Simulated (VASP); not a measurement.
VASP input:

**INCAR**
```
! general
SYSTEM =Ru
PREC   =Accurate
ENCUT  =480   ! plane-wave cut-off (eV)
LREAL  =.FALSE.   ! projection in real space or not
LASPH  =.TRUE.   ! aspherical one-centre terms

! electronic loop
EDIFF  =1E-7   ! SCF stop (eV)
NELM   =100
ALGO   =Normal   ! blocked Davidson
LMAXMIX=4   ! l cut-off of mixed one-centre charges

! smearing
ISMEAR =1
SIGMA  =0.1   ! width (eV)

! functional
GGA    =PE

! ions
ISIF   =2   ! forces and stress, cell fixed

! output
LWAVE  =.FALSE.
LCHARG =.FALSE.
```

**POSCAR**
```
Ru
4.2855850
  0.3172484108  -0.5494904028  -0.0027474520
  0.3172484108   0.5494904028   0.0027474520
  0.0000000000   0.0050000004   1.0000000871
Ru
2
direct
  0.3333330000   0.6666670000   0.2500000000
  0.6666670000   0.3333330000   0.7500000000
```

File KPOINTS:
```
Automatic mesh
0
Gamma
14 14 8
0 0 0
```

POTCAR, in this order: Ru_pv (PBE.64 set). Program: vasp_std.

Question: Write an equivalent input for Quantum ESPRESSO's pw.x.

Answer: One equivalent input (not run):
```
&CONTROL
  calculation = 'scf'
  pseudo_dir = './pseudo'
  outdir = './out'
  tprnfor = .true.
  tstress = .true.
/
&SYSTEM
  ibrav = 0
  nat = 2
  ntyp = 1
  ecutwfc = 84
  occupations = 'smearing'
  smearing = 'methfessel-paxton'
  degauss = 0.00735
  input_dft = 'pbe'
/
&ELECTRONS
  conv_thr = 7.3e-09
  electron_maxstep = 100
/
ATOMIC_SPECIES
  Ru 101.070 Ru.upf
CELL_PARAMETERS angstrom
     1.3595950   -2.3548878   -0.0117744
     1.3595950    2.3548878    0.0117744
     0.0000000    0.0214279    4.2855854
ATOMIC_POSITIONS crystal
  Ru   0.3333330  0.6666670  0.2500000
  Ru   0.6666670  0.3333330  0.7500000
K_POINTS automatic
  14 14 8 0 0 0
```
Limits of the translation: the potentials are each code's own (VASP's PAW set, PseudoDojo norm-conserving files in pw.x), so ENCUT and ecutwfc are chosen apart and not converted; conv_thr bounds pw.x's estimated SCF error, while EDIFF bounds the energy change between steps.

The compound is Ru in the hcp structure. This cell was strained or had an atom moved on purpose.
